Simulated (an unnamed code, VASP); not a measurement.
# Ag in two plane-wave programs

One calculation is typed for both programs; each brings its own data sets. How far apart do they land? The structure shown is the end of the unnamed-code relaxation below.

Calculated with the unnamed code; plane waves, with VASP 6.6.1 beside it; PBEsol.

### 1. The starting structure

It takes space group I4/mmm (No. 139, tetragonal). Conventional cell: a = 2.851 Å, b = 2.851 Å, c = 4.095 Å, α = 90.00°, β = 90.00°, γ = 90.00°. Ag has 12 Ag at 2.85 to 2.87 Å nearest.

### 2. The unnamed code: relaxation, PBEsol

The unnamed code runs on its PAW soft_1 files.

This run makes the geometry at which the two programs are then compared.

The input, input.yaml:

```yaml
crystal:
  lattice:
    - [2.8598035725, 0.0, 0.0]
    - [0.0, 2.8598035725, 0.0]
    - [0.0, 0.0, 4.0950551]
  atoms:
    - { symbol: Ag, position: [0.0, 0.0, 0.0] }
    - { symbol: Ag, position: [0.5, 0.5, 0.5] }
kpoints:
  mp_grid: { grid: [15, 15, 11] }
scf:
  occupations: { method: fermi_dirac, width: 0.05 }
hamiltonian:
  xc: pbesol
  pseudopotentials: { kind: paw, paw: { folder: soft_1 }, xc_functional: pbe }
basis:
  ecutwfc: 600
output:
  forces: true
  stress: true
  write_density: true
  write_potential: true
  elf: true
  volumetric_format: npy
relax:
  f_tol: 0.005
  max_steps: 70
  cell: { stress_tol: 0.02, p_target: 0, fix: [c, alpha, beta, gamma] }
```

Command:

```console
dft run input.yaml --threads 4 --pin off --max-ram 10240MiB --backend cpu --events-out ev --progress --plain --runs-dir out
```

Numbers of over 12 decimals in the logs are rounded to 6 here.

The log of the run:

```text
Engine: dft, x86_64-unknown-linux-gnu
Pseudopotentials: kind: paw
Pseudopotential: Ag, paw, valence charge 19, recommended cutoff 420 eV (normal), soft_1/Ag.paw
Functional definition: PBEsol
  exchange = pbesol_x
  correlation = pbesol_c
Crystal: 2 atoms, lattice volume = 33.491 Å³
Basis set: ecut = 600 eV, 1101 PW (Γ), exchange–correlation on 48×48×72 points (8 copies of the dense FFT grid, shifted against one another)
Bands: 23, of which v1, the nominal top of the filled ones, is band 19 counted from 1 (18 counted from 0)
Symmetry: 32 space group operations
Space group: I4/mmm (ITA 139), of the structure as read, at distance tolerance 3.2e-5 Å
k-points: 216 of 2475
Non-local potential: Ag, projectors of the file, l = 0: 3, l = 1: 2, l = 2: 2, l = 3: 1
PAW form: soft (Blöchl's): semilocal exchange-correlation on the pseudo side does not see the compensation charge
PAW frozen core: Ag, regenerated for the run's functional, and the local potential with it (the file was generated under x = pbe(κ = 0.804, μ = 0.219515), c = pbe(β = 0.066725))
PAW one-centre angular grid: Ag, 590 points (default); XC on 64 Gauss nodes
Initial density: superposition of atomic densities (chi_scale 0.1, normalization cell)
Initial wavefunctions: pseudopotential atomic-orbital guess
Functional: x = pbesol(κ = 0.804, μ = 0.123457), c = pbesol(β = 0.046)
SCF iter   1: F=—  HF=-15045.300129 eV  |F-HF|=—  |Δ(HF+E_count)|=         —  Δρ=8.42e-2  dr2=2.50e0  ethr=3.10e-3  ⟨swp⟩=4.6  Hψ=18552  notcnv=0
preconditioner: auto → Kerker (q_TF=auto, 2.786 Å⁻¹)  [metal: Δε(μ)=0.027 eV  Ē_g=10.787 eV  σ=0.050 eV  W_gap=0.13  n_scr=14 (ndim 8)  ℏωp=30.1 eV  f_vac=0.000  D(μ)=0.63/eV (n_scr^D=2)]
SCF iter   2: F=—  HF=-15044.692442 eV  |F-HF|=—  |Δ(HF+E_count)|=   6.08e-1  Δρ=2.78e-2  dr2=2.73e-1  ethr=3.10e-3  ⟨swp⟩=2.3  Hψ=9982  notcnv=0  defer=13
SCF iter   3: F=—  HF=-15044.615440 eV  |F-HF|=—  |Δ(HF+E_count)|=   7.70e-2  Δρ=1.09e-2  dr2=3.11e-2  ethr=7.17e-4  ⟨swp⟩=2.4  Hψ=7754  notcnv=0  defer=13
SCF iter   4: F=—  HF=-15044.612016 eV  |F-HF|=—  |Δ(HF+E_count)|=   3.42e-3  Δρ=2.56e-3  dr2=1.08e-3  ethr=8.17e-5  ⟨swp⟩=2.2  Hψ=8580  notcnv=0  defer=13
SCF iter   5: F=—  HF=-15044.612175 eV  |F-HF|=—  |Δ(HF+E_count)|=   1.59e-4  Δρ=3.68e-4  dr2=4.47e-5  ethr=2.85e-6  ⟨swp⟩=2.5  Hψ=9387  notcnv=0  defer=13
SCF iter   6: F=—  HF=-15044.612184 eV  |F-HF|=—  |Δ(HF+E_count)|=   9.14e-6  Δρ=7.29e-5  dr2=1.55e-6  ethr=1.18e-7  ⟨swp⟩=2.0  Hψ=7159  notcnv=0  defer=13
SCF iter   7: F=—  HF=-15044.612184 eV  |F-HF|=—  |Δ(HF+E_count)|=   1.12e-7  Δρ=2.41e-5  dr2=1.65e-7  ethr=2.63e-10  ⟨swp⟩=7.0  Hψ=26769  notcnv=0
SCF iter   8: F=-15044.612184 eV  HF=-15044.612184 eV  |F-HF|=2.69e-10  |Δ(HF+E_count)|=   9.75e-9  Δρ=2.94e-6  dr2=2.01e-9  ethr=2.63e-10  ⟨swp⟩=6.3  Hψ=25089  notcnv=0
SCF 1 converged in 8 iterations: F = -15044.612184 eV  dr2 = 2.01e-9
  greatest PAW one-centre occupation: 1.001 electrons in one spin orbital (limit 2), on the Ag atom at site 1 (counted from 0), in its partial waves of l = 0
relax step   1: F+E_penalty+E_count = -15044.61218397 eV  Δ(F+E_penalty+E_count) = +0.000e0 eV  max|allowed force component| = 6.976e-30 eV/Å  Δτ_max = 0.0000 Å  P = -0.693 GPa  Ω = 33.491 Å³  fix = [c, alpha, beta, gamma]  reactions: c -0.559 GPa  (8 SCF iters, dr2 threshold 1.00e-7 eV, accepted)
[...]
relax step   2: F+E_penalty+E_count = -15044.61251162 eV  Δ(F+E_penalty+E_count) = -3.277e-4 eV  max|allowed force component| = 1.183e-29 eV/Å  Δτ_max = 0.0000 Å  P = +0.482 GPa  Ω = 33.163 Å³  energy of the carried Pulay correction = +2.020e-5 eV  fix = [c, alpha, beta, gamma]  reactions: c +0.492 GPa  (5 SCF iters, dr2 threshold 2.00e-7 eV, accepted)
[...]
relax step   3: F+E_penalty+E_count = -15044.61268670 eV  Δ(F+E_penalty+E_count) = -1.751e-4 eV  max|allowed force component| = 6.311e-30 eV/Å  Δτ_max = 0.0000 Å  P = +0.021 GPa  Ω = 33.289 Å³  energy of the carried Pulay correction = +1.243e-5 eV  fix = [c, alpha, beta, gamma]  reactions: c +0.083 GPa  (4 SCF iters, dr2 threshold 2.00e-7 eV, accepted)
[...]
relax step   4: F+E_penalty+E_count = -15044.61267365 eV  Δ(F+E_penalty+E_count) = +1.305e-5 eV  max|allowed force component| = 1.627e-30 eV/Å  Δτ_max = 0.0000 Å  P = +0.022 GPa  Ω = 33.289 Å³  fix = [c, alpha, beta, gamma]  reactions: c +0.083 GPa  stress off target by 9.01e-3 GPa on what of the cell is left free  SCF on the basis re-selected at this cell (its energy is not comparable with the rows above)  (6 SCF iters)
basis re-selected at this cell: Δ(F+E_penalty+E_count) = +1.305e-5 eV, ΔP = +0.000 GPa vs the last step (what re-selecting the basis moved, of the pressure what is left beyond the Pulay correction that the steps carried, after the strain that the cell walked since its last selection, with what the two solves' SCF thresholds leave and, on support functions, any second-order correction that the steps lacked; it is no m [...]
SCF converged after 6 iterations
Free energy (F): -15044.612674 eV
Harris-Foulkes:  -15044.612674 eV  (|F-HF|=0.00e0)
Internal energy: -15044.607390 eV  (E = F + TS)
E sigma→0 (E₀):  -15044.610032 eV
Entropy (-TS):   -0.005283 eV (-2.642 meV/atom)
Fermi energy:    17.696780 eV
--- Per-component energies (eV) ---
  E_band       = -459.779840
  E_kinetic    = 935.332095
  E_local      = -4092.112028  (includes V_loc(G=0)·N_el)
  E_nonlocal   = 69.004152
  E_hartree    = 2014.578981
  E_xc         = -316.397075
  E_vxc        = -402.156248  (∫ρ·V_xc dr)
  E_paw        = -7775.249499  (= ΣΔE_a)
  E_vpaw       = -999.005901  (= ΣTr[D̂ρ^β])
  E_aug_tail   = 0.000142  (compensation charges beyond the density's cutoff)
  E_ewald      = -5880.409638
  E_core_change = 0.645480  (= ΣΔE_core)
  E_smearing   = -0.005283  (= −TS)
  E_closure    = -0.000000  (closes the sum)
  Σ components = -15044.612674   (vs F -15044.612674, Δ=0.00e0)
--- Forces (eV/Å), atoms counted from 1 ---
  atom   1  Ag     0.00000000     0.00000000    -0.00000000
  atom   2  Ag    -0.00000000     0.00000000    -0.00000000
  max |Σ_I F_I| component: 1.48e-30 eV/Å
--- Stress (GPa, compression-positive) ---
       -0.009007       0.000000      -0.000000
        0.000000      -0.009007      -0.000000
       -0.000000      -0.000000       0.082770
  P = ⅓ Tr σ = 0.0216 GPa (0.216 kbar)
--- Band table (eV; the first three rows and the last of 216) ---
  k-point 0: bands = [... 15 lower, 13.9074, 14.6645, 14.9060, 14.9060, 18.9299, 24.2489, 28.4869, 28.4869]
  k-point 1: bands = [... 15 lower, 13.9219, 14.6483, 14.8481, 14.8481, 18.3951, 24.9136, 28.6424, 28.6424]
  k-point 2: bands = [... 15 lower, 13.9646, 14.6012, 14.6846, 14.6846, 17.2537, 26.4430, 29.0969, 29.0969]
  k-point 215: bands = [... 15 lower, 13.8807, 14.9132, 14.9143, 22.4513, 23.1254, 23.4057, 24.2432, 25.0736]
--- Relaxed structure (3 steps of the walk, 3 accepted, 1 SCFs on fresh bases) ---
  F+E_penalty+E_count = -15044.61267365 eV   max|allowed force component| = 1.627e-30 eV/Å   (the final SCF, on the basis selected at the relaxed cell)
  cell:  # Å, volume = 33.2888 Å³
    - [2.851143, 0, 0]
    - [0, 2.851143, 0.0]
    - [0, 0.0, 4.0950551]
  atoms:
    - { symbol: Ag, position: [0.0, 0.0, 0.0] }
    - { symbol: Ag, position: [0.5, 0.5, 0.5] }
```

It took 10 s on 4 threads of Intel Xeon Platinum 8488C (Sapphire Rapids), shared host; peak memory 0.54 GiB.

The column dr2 measures how far the density is from self-consistency, as an energy; F and HF (Harris–Foulkes) agree once it is small.

### 3. VASP: single point, PBEsol

The same cell, functional, mesh and smearing now go to VASP, with its own data sets.

Lines of VASP's logs that name or quote its potential files are left out.

The input, INCAR:

```
PREC = Accurate
ENCUT = 520
EDIFF = 1E-6
ISMEAR = -1
SIGMA = 0.05
LREAL = False
LASPH = True
NELM = 100
ALGO = Normal
ISIF = 2
LWAVE = False
LCHARG = True
GGA = PS
LELF = True
LVHAR = True
NBANDS = 18
```

The input, POSCAR:

```
Ag
1.0
    2.8511432477      0.0000000000      0.0000000000
    0.0000000000      2.8511432477      0.0000000000
    0.0000000000      0.0000000000      4.0950551000
Ag
2
Direct
    0.0000000000      0.0000000000      0.0000000000
    0.5000000000      0.5000000000      0.5000000000
```

The input, KPOINTS:

```
regular mesh
0
Gamma
  15 15 11
```

PAW data sets: Ag (PBE family, release 64).

Command:

```console
mpirun -np 1 vasp_std > vasp.out
```

The log of the run:

```text
[banner, memory and clock lines left out]
POSCAR found type information on POSCAR Ag
 POSCAR found :  1 types and       2 ions
|                                                                             |
|                                                                             |
|     You enforced a specific xc type in the INCAR file but a different       |
|     [... a line on the potential file left out ...]
|     I HOPE YOU KNOW WHAT YOU ARE DOING!                                     |
|                                                                             |

 LDA part: xc-table for (Slater+PW92), standard interpolation
 POSCAR, INCAR and KPOINTS ok, starting setup
 FFT: planning ... GRIDC
 FFT: planning ... GRID_SOFT
 FFT: planning ... GRID
 WAVECAR not read
 entering main loop
N       E                     dE             d eps       ncg     rms          rms(c)
DAV:   1     0.126661376291E+03    0.12666E+03   -0.11427E+04  7864   0.120E+03
DAV:   2    -0.518933734002E+01   -0.13185E+03   -0.12555E+03  8076   0.271E+02
DAV:   3    -0.733392741222E+01   -0.21446E+01   -0.21376E+01  8972   0.390E+01
DAV:   4    -0.734133183146E+01   -0.74044E-02   -0.74037E-02  8506   0.225E+00
DAV:   5    -0.734139825162E+01   -0.66420E-04   -0.66421E-04  8640   0.222E-01    0.835E+00
DAV:   6    -0.664880535966E+01    0.69259E+00   -0.16388E+00  8100   0.139E+01    0.495E+00
DAV:   7    -0.662699921792E+01    0.21806E-01   -0.20337E-02  8470   0.136E+00    0.277E+00
DAV:   8    -0.661873727169E+01    0.82619E-02   -0.12106E-03  8144   0.289E-01    0.164E-01
DAV:   9    -0.661874825083E+01   -0.10979E-04   -0.19722E-05  8780   0.347E-02    0.191E-02
DAV:  10    -0.661875514106E+01   -0.68902E-05   -0.33676E-06  8482   0.178E-02    0.101E-02
DAV:  11    -0.661875455815E+01    0.58291E-06   -0.78936E-08  4298   0.236E-03
   1 F= -.66187546E+01 E0= -.66161180E+01  d E =-.527307E-02
```

Hardware: 1 MPI rank of an x86-64 processor (model not recorded), shared host.

Parts of OUTCAR (step 3):

```text
 ion  position               nearest neighbor table
   1  0.000  0.000  0.000-   2 2.87   2 2.87   2 2.87   2 2.87   2 2.87   2 2.87   2 2.87   2 2.87

   2  0.500  0.500  0.500-   1 2.87   1 2.87   1 2.87   1 2.87   1 2.87   1 2.87   1 2.87   1 2.87

   2 primitive cells build up your supercell.

   2 primitive cells build up your supercell.

----------------------------------------------------------------------------------------

  volume of cell :      16.6444

  direct lattice vectors                    reciprocal lattice vectors
     1.425571624 -1.425571624 -2.047527550     0.350736499  0.000000000 -0.244196958
    -1.425571624  1.425571624 -2.047527550    -0.000000000  0.350736499 -0.244196958
     1.425571624  1.425571624  2.047527550     0.350736499  0.350736499  0.000000000

 Following reciprocal coordinates:
            Coordinates               Weight
  0.000000  0.000000  0.000000      1.000000
  0.066667  0.000000  0.000000      4.000000
  0.133333  0.000000  0.000000      4.000000
  0.200000  0.000000  0.000000      4.000000
  0.266667  0.000000  0.000000      4.000000
  0.333333  0.000000  0.000000      4.000000
  0.400000  0.000000  0.000000      4.000000
  0.466667  0.000000  0.000000      4.000000
  0.066667  0.066667  0.000000      4.000000
  0.133333  0.066667  0.000000      8.000000
  0.200000  0.066667  0.000000      8.000000
  0.266667  0.066667  0.000000      8.000000
  0.333333  0.066667  0.000000      8.000000
  0.400000  0.066667  0.000000      8.000000
  0.466667  0.066667  0.000000      8.000000
[...]
13      14.4219      0.00000
     14      16.0061      0.00000
     15      21.2866      0.00000
     16      21.6985      0.00000
     17      21.9661      0.00000
     18      26.8604      0.00000

 k-point    14 :       0.4000    0.0667    0.0000
  band No.  band energies     occupation
      1       2.9300      2.00000
      2       2.9592      2.00000
      3       3.1807      2.00000
      4       3.4958      2.00000
      5       3.5049      2.00000
      6       3.7309      2.00000
      7       4.5652      2.00000
      8       4.5665      2.00000
      9       4.6367      2.00000
     10       5.2197      2.00000
     11       6.4480      2.00000
     12      10.3277      0.00000
     13      15.7690      0.00000
     14      16.5661      0.00000
     15      19.7905      0.00000
     16      20.1886      0.00000
     17      23.0102      0.00000
     18      26.0439      0.00000

 k-point    15 :       0.4667    0.0667    0.0000
  band No.  band energies     occupation
      1       3.1403      2.00000
      2       3.1672      2.00000
      3       3.2013      2.00000
      4       3.3067      2.00000
      5       3.5553      2.00000
      6       3.5969      2.00000
      7       4.5760      2.00000
      8       4.5904      2.00000
      9       4.7849      2.00000
     10       5.0065      2.00000
     11       7.5262      2.00000
     12       8.8362      0.06088
     13      17.1923      0.00000
     14      17.3857      0.00000
     15      18.4710      0.00000
     16      18.6733      0.00000
     17      24.0272      0.00000
     18      25.0143      0.00000

 k-point    16 :       0.1333    0.1333    0.0000
  band No.  band energies     occupation
      1       1.2942      2.00000
      2       2.3615      2.00000
      3       2.5032      2.00000
      4       3.4477      2.00000
      5       3.9283      2.00000
      6       4.0105      2.00000
      7       4.5574      2.00000
      8       4.7124      2.00000
      9       4.9060      2.00000
     10       5.2237      2.00000
     11       5.8415      2.00000
     12      11.6666      0.00000
     13      15.3082      0.00000
     14      17.6073      0.00000
     15      17.9477      0.00000
     16      24.8952      0.00000
     17      26.4398      0.00000
     18      26.5186      0.00000

 [... further k-points ...]

------------------------ aborting loop because EDIFF is reached ----------------------------------------

  FORCE on cell =-STRESS in cart. coord.  units (eV):
  Direction    XX          YY          ZZ          XY          YZ          ZX
  --------------------------------------------------------------------------------------
  augment   183.69607   183.69607   183.77014     0.00000    -0.00000    -0.00000
  -------------------------------------------------------------------------------------
  Total       -0.0512027     -0.0512027     -0.0293274      0.0000000      0.0000000     -0.0000000
  in kB       -2.4643668     -2.4643668     -1.4115196      0.0000000      0.0000000     -0.0000000
  external PRESSURE =      -2.1134177 kB  Pullay stress =       0.0000000 kB

 VOLUME and BASIS-vectors are now :
 -----------------------------------------------------------------------------
  energy-cutoff  :      520.00
  volume of cell :       33.29
      direct lattice vectors                 reciprocal lattice vectors
     2.851143248  0.000000000  0.000000000     0.350736499  0.000000000  0.000000000
     0.000000000  2.851143248  0.000000000     0.000000000  0.350736499  0.000000000
     0.000000000  0.000000000  4.095055100     0.000000000  0.000000000  0.244196958

 POSITION                                       TOTAL-FORCE (eV/Angst)
 -----------------------------------------------------------------------------------
      0.00000      0.00000      0.00000         0.000000     -0.000000      0.000000
      1.42557      1.42557      2.04753        -0.000000      0.000000     -0.000000
 -----------------------------------------------------------------------------------
    total drift:                                0.000000      0.000000     -0.000000

  FREE ENERGIE OF THE ION-ELECTRON SYSTEM (eV)
  ---------------------------------------------------
  free  energy   TOTEN  =        -6.6187545582 eV

  energy  without entropy=       -6.6134814926  energy(sigma->0) =       -6.61611803

[... 8 further parts left out ...]
```

The run ends at a pressure of -0.21 GPa.

### 4. Comparison

Known differences besides the potentials themselves: the data sets hold 38 valence electrons in the unnamed code (on its PAW soft_1 files) and 22 in VASP; the cutoff is 600 eV in the unnamed code and 520 eV in VASP; the unnamed code makes its cores anew for this functional, VASP keeps those of its PBE data sets; the unnamed code's pressure holds a Pulay correction, VASP's none. Total energies have different zeros and are not compared.

The two programs side by side:

```csv
quantity,unnamed code,VASP,difference
pressure (GPa),0.02,-0.21,+0.23
```

### 5. What came out

```
difference in pressure (single point, PBEsol) : 0.23 GPa
```

What this shows: The difference in pressure is 0.23 GPa (single point, PBEsol), within the 1 GPa picked in this series as the mark of a large difference. The data sets hold unlike numbers of valence electrons (38 in the unnamed code and 22 in VASP), so part of the differences may come from the potentials. How closely two codes agree says nothing of how well the functional describes the real material.

[Lines on the potential files, build, host, timing and source positions are cut from VASP's logs without a mark.]

[Logs are printed without paths, hosts, clocks, repeated set-up lines and the standing remarks that a program may print on its own settings, such as how far it seeks lower states.]

[Hosts, paths, dates, database ids (printed as entryN), source tags and the programs' standing remarks are cut or masked in the printed files.]

[VASP runs that did not converge can be left out without a line of their own.]
